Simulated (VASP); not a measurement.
Relaxed, unreconstructed slabs of NaI (rock salt). Calculation: PBE GGA, VASP's PBE PAW potentials (set 64) (plane waves; VASP 6.6.1).

Slab and bulk use different k-meshes, so the surface energy is good to a few per cent at best.

Question: Order the faces (110) [8 atoms], (100) [12 atoms] by surface energy, lowest first.

Answer: (100) [12 atoms] (0.09 J/m²), (110) [8 atoms] (0.18 J/m²)

Runs of the series that failed, ran out of time, didn't relax or are held back are left out, and each face is given by its thickest slab.

The cell is a thin slab with vacuum, built from NaI (rock salt).
